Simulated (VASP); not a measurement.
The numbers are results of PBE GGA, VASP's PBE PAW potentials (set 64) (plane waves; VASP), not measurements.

VASP input:

File POSCAR:
```
AlSb
6.2319980
  0.0000000000   0.4999999696   0.4999999696
  0.4999999696   0.0000000000   0.4999999696
  0.4999999696   0.4999999696   0.0000000000
Al Sb
1 1
Cartesian
  0.0000000000   0.0000000000   0.0000000000
  0.2499999848   0.2499999848   0.2499999848
```

### INCAR
```
SYSTEM=AlSb
PREC=Accurate; ENCUT=520; LREAL=.FALSE.
LASPH=.TRUE.
EDIFF=1E-6; NELM=100; ALGO=Normal
LMAXMIX=4
ISMEAR=0; SIGMA=0.05
GGA=PE
LWAVE=.TRUE.; LCHARG=.FALSE.
```

KPOINTS:
```
Automatic mesh
0
G
6 6 6
```

POTCAR, in this order: Al Sb (PBE.64 set). Program: vasp_std.

Task: What will the output report for the number of irreducible k-points (NKPTS), largest plane-wave count, number of space-group operations, FFT grid (NGX, NGY, NGZ)?

Result: 
- number of irreducible k-points (NKPTS): 16
- largest plane-wave count: 1660
- number of space-group operations: 24
- FFT grid (NGX, NGY, NGZ): 36 × 36 × 36

The compound is AlSb in the zinc blende structure. It was relaxed first.
